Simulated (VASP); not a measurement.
# GeBH₃Cl₂: constrained RPA: how the levels kept from screening move one pair's Coulomb integrals

GeBH₃Cl₂, molecule in box, 7 atoms in the cell. PBE, constrained RPA for the effective Coulomb interaction; PAW potentials Cl_GW, B_GW, Ge_d_GW, H_GW (PBE set).

Room added around the molecule (Å): 8; Target states: HOMO and LUMO; Empty bands asked for: 436; Cutoff of the response function (eV): 80.

## Input

INCAR.step1:
```
ALGO = Normal
EDIFF = 1E-7
ENCUT = 420
GGA = PE
ISMEAR = -1
LASPH = True
LCHARG = False
LWAVE = True
NELM = 150
PREC = Accurate
SIGMA = 0.02
```

INCAR.step2, as INCAR.step1 but for:
```
- NELM = 150
+ LOPTICS = True
+ NBANDS = 453
+ NELM = 40
+ NELMIN = 12
```

INCAR.step3:
```
ALGO = CRPA
ENCUT = 420
ENCUTGW = 80
GGA = PE
ISMEAR = -1
LASPH = True
LCHARG = False
LOCALIZED_BASIS = BLOCH
LWAVE = False
NBANDS = 456
NTARGET_STATES = 17 18
PREC = Accurate
PRECFOCK = Fast
SIGMA = 0.02
```

INCAR.step4, as INCAR.step3 but for:
```
+ NCRPA_BANDS = 17 18
```

INCAR.step5 to INCAR.step6 change the same tag again: NCRPA_BANDS = 16 17 18 19, 15 16 17 18 19 20.

KPOINTS:
```
k-points
0
Gamma
  1 1 1
```

POSCAR:
```
GeBH3Cl2
1.0
   11.0200000000      0.0000000000      0.0000000000
    0.0000000000     11.8700000000      0.0000000000
    0.0000000000      0.0000000000     11.0800000000
Cl B Ge H
2 1 1 3
Direct
    0.6368239600      0.4012173500      0.6388537900
    0.3798457300      0.3368871100      0.5843411500
    0.4967967400      0.4354465100      0.5759296000
    0.4668965500      0.5888079200      0.4925631700
    0.4275952800      0.5687658000      0.3611462100
    0.3631760400      0.6507961300      0.5574458400
    0.5809074500      0.6631128900      0.4939620900
```

Commands (each step's output is kept before the next begins):
```
cat potpaw_PBE.64/Cl_GW/POTCAR potpaw_PBE.64/B_GW/POTCAR potpaw_PBE.64/Ge_d_GW/POTCAR potpaw_PBE.64/H_GW/POTCAR > POTCAR
cp INCAR.step1 INCAR
mpirun -np 4 vasp_std > vasp.out
cp INCAR.step2 INCAR
mpirun -np 4 vasp_std > vasp.out
cp INCAR.step3 INCAR
mpirun -np 4 vasp_std > vasp.out
rm WFULL*.tmp
cp INCAR.step4 INCAR
mpirun -np 4 vasp_std > vasp.out
rm WFULL*.tmp
cp INCAR.step5 INCAR
mpirun -np 4 vasp_std > vasp.out
rm WFULL*.tmp
cp INCAR.step6 INCAR
mpirun -np 4 vasp_std > vasp.out
```

## Result

- Smallest screened Coulomb mean in the table (eV): 6.20
- Largest (eV): 6.26

The same integrals with different levels kept from screening:

| Transitions left out of the screening | Number of target states | Screened Coulomb mean (eV) | Screened exchange between states (eV) | Bare exchange between states (eV) |
|---|---|---|---|---|
| nothing | 2 | 6.20 | 0.22 | 0.42 |
| HOMO and LUMO (bands 17 to 18) | 2 | 6.20 | 0.27 | 0.42 |
| HOMO-1 to LUMO+1 (bands 16 to 19) | 2 | 6.21 | 0.27 | 0.42 |
| HOMO-2 to LUMO+2 (bands 15 to 20) | 2 | 6.26 | 0.27 | 0.42 |

Target levels:

| Band | Energy (eV) | Occupation |
|---|---|---|
| 17 | -6.62 | 1.00 |
| 18 | -2.59 | 0.00 |

VASP 6.6.1 took 225 s on 4 cores (Intel Xeon Platinum 8375C @ 2.90GHz (Ice Lake)), a shared host.
